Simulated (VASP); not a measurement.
## VASP 6.6.1 run: LiH

INCAR

```
IBRION = -1
METAGGA = R2SCAN
LASPH = .TRUE.
ISMEAR = 1
ISIF = 2
ENCUT = 520
NELM = 59
SIGMA = 1
LWAVE = .FALSE.
NSW = 0
LCHARG = .FALSE.
ALGO = Normal
LREAL = .FALSE.
NBANDS = 9
PREC = Accurate
EDIFF = 1E-7
```

KPOINTS

```
KPOINTS created by Atomic Simulation Environment
0
Gamma
10 10 10
0 0 0
```

POSCAR

```
Li H
 1.0000000000000000
     0.0000000000000000    2.0230247895000000    1.9965451168999999
     2.0230247895000000    0.0000000000000000    1.9965451168999999
     2.0230247895000000    2.0230247895000000    0.0000000000000000
 Li  H
   1   1
Cartesian
  0.0000000000000000  0.0000000000000000  0.0000000000000000
  2.0230247895000000  2.0230247895000000  1.9965451168999999
```

The recommended PBE PAW datasets give the neutral cell 4 valence electrons.

Command

```
mpirun -np 1 vasp_std
```

OSZICAR

```
N       E                     dE             d eps       ncg     rms          rms(c)
DAV:   1    -0.216679816546E+01   -0.21668E+01   -0.14872E+03  1852   0.410E+02
DAV:   2    -0.731674587056E+01   -0.51499E+01   -0.51247E+01  2648   0.597E+01
DAV:   3    -0.739397412578E+01   -0.77228E-01   -0.77158E-01  2284   0.598E+00
DAV:   4    -0.739427780601E+01   -0.30368E-03   -0.30366E-03  2634   0.341E-01
DAV:   5    -0.739427834972E+01   -0.54371E-06   -0.54356E-06  2360   0.131E-02    0.271E+00
DAV:   6    -0.686830504703E+01    0.52597E+00   -0.16855E-01  2318   0.265E+00    0.160E+00
DAV:   7    -0.680475546891E+01    0.63550E-01   -0.19705E-01  1877   0.204E+00    0.291E-01
DAV:   8    -0.680517767465E+01   -0.42221E-03   -0.67568E-03  2110   0.569E-01    0.122E-01
DAV:   9    -0.680567602886E+01   -0.49835E-03   -0.10403E-03  2219   0.235E-01    0.223E-02
DAV:  10    -0.680567858101E+01   -0.25521E-05   -0.45185E-05  2117   0.517E-02    0.294E-03
DAV:  11    -0.680567979455E+01   -0.12135E-05   -0.15874E-06  2545   0.119E-02    0.513E-04
DAV:  12    -0.680567972058E+01    0.73978E-07   -0.57720E-08  2384   0.171E-03
   1 F= -.68056797E+01 E0= -.68134897E+01  d E =0.234298E-01
```

From OUTCAR

```
k-points           NKPTS =    102   k-points in BZ     NKDIM =    102   number of bands    NBANDS=      9

   NELECT =       4.0000    total number of electrons

   dimension x,y,z NGX =    24 NGY =   24 NGZ =   24
   dimension x,y,z NGXF=    48 NGYF=   48 NGZF=   48

  energy-cutoff  :      520.00
  volume of cell :       16.34
      direct lattice vectors                 reciprocal lattice vectors
     0.000000000  2.023024789  1.996545117    -0.247154658  0.247154658  0.250432608
     2.023024789  0.000000000  1.996545117     0.247154658 -0.247154658  0.250432608
     2.023024789  2.023024789  0.000000000     0.247154658  0.247154658 -0.250432608

 k-points in reciprocal lattice and weights: KPOINTS created by Atomic Simulation Env
   0.00000000  0.00000000  0.00000000       0.001
   0.10000000  0.00000000  0.00000000       0.008
   0.20000000  0.00000000  0.00000000       0.008
   0.30000000 -0.00000000  0.00000000       0.008
   0.40000000 -0.00000000  0.00000000       0.008
   0.50000000  0.00000000  0.00000000       0.004
   0.10000000  0.10000000  0.00000000       0.002
   0.20000000  0.10000000  0.00000000       0.008
   ...

 E-fermi :   0.0449

 k-point     1 :       0.0000    0.0000    0.0000
  band No.  band energies     occupation
      1     -45.9964      2.00000
      2      -5.6501      2.00000
      3      17.1620     -0.00000
      4      18.8930     -0.00000
      5      19.0182     -0.00000
      6      19.0187     -0.00000
      7      23.3600      0.00000
      8      23.3601      0.00000
      9      23.4375      0.00000

 k-point     2 :       0.1000    0.0000    0.0000
  band No.  band energies     occupation
      1     -45.9923      2.00000
      2      -5.4707      2.00000
      3      15.4493     -0.00000
      4      17.9544     -0.00000
      5      18.5233     -0.00000
      6      18.5458     -0.00000
      7      23.1542      0.00000
      8      24.3491      0.00000
      9      24.3548      0.00000

 k-point     3 :       0.2000    0.0000    0.0000
  band No.  band energies     occupation
      1     -45.9818      2.00000
      2      -4.9483      2.00000
      3      11.9803     -0.00000
      4      16.6206     -0.00000
      5      17.8281     -0.00000
      6      17.8990     -0.00000
      7      23.8919      0.00000
      8      24.1271      0.00000
      9      24.4284      0.00000

 k-point     4 :       0.3000   -0.0000    0.0000
  band No.  band energies     occupation
      1     -45.9686      2.00000
      2      -4.1478      2.00000
      3       8.7250     -0.00000
      4      15.5099     -0.00000
      5      17.4299     -0.00000
      6      17.5865     -0.00000
      7      21.6368      0.00000
      8      22.0624      0.00000
      9      25.8641      0.00000

 k-point     5 :       0.4000   -0.0000    0.0000
  band No.  band energies     occupation
      1     -45.9580      2.00000
      2      -3.2811      2.00003
      3       6.3213     -0.00000
      4      14.7857     -0.00000
      5      17.4455     -0.00000
      6      17.6827     -0.00000
      7      19.9758     -0.00000
      8      20.3303      0.00000
      9      27.7863      0.00000

 ...

  Total       -0.1409033     -0.1409033     -0.0647527      0.0000000     -0.0000000     -0.0000000
  in kB      -13.8140203    -13.8140203     -6.3482956      0.0000000     -0.0000000     -0.0000000
  external PRESSURE =     -11.3254454 kB  Pullay stress =       0.0000000 kB

 POSITION                                       TOTAL-FORCE (eV/Angst)
 -----------------------------------------------------------------------------------
      0.00000      0.00000      0.00000         0.000000     -0.000000     -0.000000
      2.02302      2.02302      1.99655        -0.000000      0.000000      0.000000
 -----------------------------------------------------------------------------------
    total drift:                                0.000000     -0.000000     -0.000000

  FREE ENERGIE OF THE ION-ELECTRON SYSTEM (eV)
  ---------------------------------------------------
  free  energy   TOTEN  =        -6.8056797206 eV

  energy  without entropy=       -6.8291095292  energy(sigma->0) =       -6.81348966
```

It converged. Results: gap between bands v and c on the k mesh 3.47 eV; least direct gap on the k mesh 3.56 eV; pressure -1.1 GPa. Band v is the last that the valence electrons fill when counted band by band, and c is the next.

One setting is odd (smearing far too wide), but here it hardly changes the result.

On sound settings r²SCAN gives a gap of 3.46 eV on its mesh and a pressure of -1.0 GPa for the intended cell. This run's energy (σ→0) differs from it by 1 meV an atom.

The run took about 34 s on one core of a shared host (Intel Xeon Platinum 8488C) and held 0.14 GiB at most.
